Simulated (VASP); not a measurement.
Computed with HSE06 screened hybrid, VASP's PBE PAW potentials (set 64) (plane waves; VASP).

A VASP calculation is set up with these files.

**KPOINTS**
```
Automatic
0
gamma
1 1 1
0 0 0
```

### INCAR
```
AEXX = 0.25
ALGO = Normal
EDIFF = 1E-5
ENCUT = 400
GGA = PE
HFSCREEN = 0.2
ISIF = 0
ISMEAR = 0
ISYM = 0
LASPH = .TRUE.
LCHARG = .FALSE.
LHFCALC = .TRUE.
LREAL = Auto
LWAVE = .FALSE.
NELECT = 290.0
NELM = 50
NELMIN = 4
PREC = Normal
PRECFOCK = Fast
SIGMA = 0.05
SYSTEM = C37Si35
```

### POSCAR
```
C37Si35
1
    4.6409808259    -8.0384148410     0.0000000000
    4.6409808259     8.0384148410     0.0000000000
    0.0000000000     0.0000000000    10.1276834097
Si C
35 37
Direct
  0.0006584596   0.0013719127   0.9998215223
  0.0069103437   0.0062799997   0.5001886713
  0.2238688229   0.1145559445   0.7450097757
  0.1130508561   0.2231160660   0.2572732463
  0.0006063151   0.3325404574   0.9998104269
  0.0068182342   0.3336939436   0.5002090730
  0.2238004862   0.4424739594   0.7450215185
  0.1110210086   0.5555122404   0.2514479760
  0.9998988785   0.6665414658   0.0005360432
  0.0000264709   0.6665694017   0.5015818420
  0.2215528787   0.7773605801   0.7492208280
  0.1109343991   0.8885346319   0.2514694162
  0.3339318031   0.0013404225   0.9998030931
  0.3326128621   0.0063013326   0.5001936823
  0.5548446260   0.1112370293   0.7503499485
  0.4433877000   0.2230439187   0.2573471011
  0.3332941946   0.3332638419   0.0021848865
  0.5518504576   0.4423660379   0.7451239870
  0.4433764551   0.5533811276   0.2573314396
  0.3339924257   0.6658297569   0.9997454212
  0.3326783508   0.6593342875   0.5002015649
  0.5549328248   0.7766528613   0.7503461984
  0.4435592894   0.8882762070   0.2504905471
  0.6665914083   0.9998549621   0.0001618770
  0.6665055342   0.9997006607   0.5007948917
  0.8896012125   0.1114019202   0.7502981915
  0.7780762503   0.2227121348   0.2505150457
  0.6651380670   0.3324149302   0.9998544836
  0.6600568777   0.3335263871   0.5002540226
  0.8890269875   0.4447483686   0.7492888194
  0.7779247887   0.5553691461   0.2515850294
  0.6651340383   0.6656950397   0.9998529925
  0.6600076392   0.6592684783   0.5002491343
  0.8890695679   0.7775309304   0.7493076702
  0.7780763773   0.8881897004   0.2505765364
  0.0016926605   0.0011626202   0.8109830144
  0.9990263476   0.9988550390   0.3124436381
  0.2344767521   0.1356165349   0.5532563533
  0.1124134823   0.2228568187   0.0651039844
  0.0015892731   0.3337412504   0.8109780951
  0.9989578705   0.3332481881   0.3124391103
  0.2343920189   0.4318860247   0.5532242614
  0.1112305117   0.5553150577   0.0616333445
  0.9998329992   0.6665238131   0.8139028574
  0.9999934563   0.6665243445   0.3137242811
  0.2223351980   0.7775882024   0.5614798765
  0.1111546443   0.8890994165   0.0616317496
  0.3324756749   0.0010123715   0.8109577673
  0.3331122537   0.9987412024   0.3124379035
  0.5554864503   0.1106283516   0.5614007925
  0.4436747347   0.2227897093   0.0651939510
  0.3333084937   0.3331508873   0.4990500688
  0.3332028875   0.3332495348   0.8143612742
  0.3332950197   0.3332066303   0.3326730384
  0.5308354313   0.4318086195   0.5533550323
  0.4436837173   0.5540588680   0.0652387725
  0.3325219237   0.6646812922   0.8109407140
  0.3331867022   0.6674177513   0.3124452715
  0.5555689982   0.7777056022   0.5613686315
  0.4440521205   0.8886194583   0.0606105692
  0.6665132751   0.9997788520   0.8132625823
  0.6665485876   0.9996928102   0.3119078604
  0.8884510766   0.1107714397   0.5613493198
  0.7778541620   0.2223528030   0.0607398502
  0.6653658658   0.3336366524   0.8110102538
  0.6676515676   0.3331659801   0.3124799090
  0.8887354559   0.4441734496   0.5615344042
  0.7773739774   0.5551530363   0.0617464083
  0.6653905273   0.6646742334   0.8110219717
  0.6676054544   0.6672512363   0.3125137717
  0.8887016034   0.7776587432   0.5615157263
  0.7778279329   0.8885140896   0.0607006865
```

POTCAR, in this order: Si C (PBE.64 set). Program: vasp_gam. Read from the step before: WAVECAR.

The run wrote:

**OSZICAR**
```
       N       E                     dE             d eps       ncg     rms          rms(c)
DAV:   1    -0.600055725686E+03   -0.60006E+03   -0.11350E+01   369   0.783E+00    0.154E+01
DAV:   2    -0.600129222454E+03   -0.73497E-01   -0.29814E-01   405   0.118E+00    0.112E+01
DAV:   3    -0.600109930238E+03    0.19292E-01   -0.14576E-02   435   0.281E-01    0.658E+00
DAV:   4    -0.600103151771E+03    0.67785E-02   -0.47278E-03   414   0.144E-01    0.378E+00
DAV:   5    -0.600101035632E+03    0.21161E-02   -0.11467E-03   405   0.699E-02    0.216E+00
DAV:   6    -0.600100327437E+03    0.70819E-03   -0.28209E-04   405   0.377E-02    0.123E+00
DAV:   7    -0.600100098967E+03    0.22847E-03   -0.10318E-04   399   0.239E-02    0.699E-01
DAV:   8    -0.600100028539E+03    0.70428E-04   -0.25154E-05   234   0.127E-02    0.405E-01
DAV:   9    -0.600100007593E+03    0.20946E-04   -0.11320E-05   225   0.938E-03    0.229E-01
DAV:  10    -0.600100002465E+03    0.51286E-05   -0.33050E-06   225   0.516E-03
   1 F= -.60010000E+03 E0= -.60010000E+03  d E =-.298461E-11
```

OUTCAR:
```
------------------------ aborting loop because EDIFF is reached ----------------------------------------
  volume of cell :      755.65
      direct lattice vectors                 reciprocal lattice vectors
     4.640980826 -8.038414841  0.000000000     0.107735847 -0.062201318  0.000000000
     4.640980826  8.038414841  0.000000000     0.107735847  0.062201318  0.000000000
     0.000000000  0.000000000 10.127683410     0.000000000  0.000000000  0.098739263
  FREE ENERGIE OF THE ION-ELECTRON SYSTEM (eV)
  ---------------------------------------------------
  free  energy   TOTEN  =      -600.1000024647 eV

  energy  without entropy=     -600.1000024647  energy(sigma->0) =     -600.10000246

  exchange ACFDT corr.  =         0.00000000  see jH, gK, PRB 81, 115126
```
(Selected blocks of OUTCAR.)

The cell is charged, with a uniform compensating background. The supercell is sampled at Γ alone, which is coarse: total energies, pressure and levels can be off, energies of defects by several tenths of an eV.

The cell is a supercell with a defect, built from SiC (4h): C_Si, charge -2. The cell's shape comes from a PBE relaxation. The run is not spin-polarised, so no state with unpaired spins was tried.
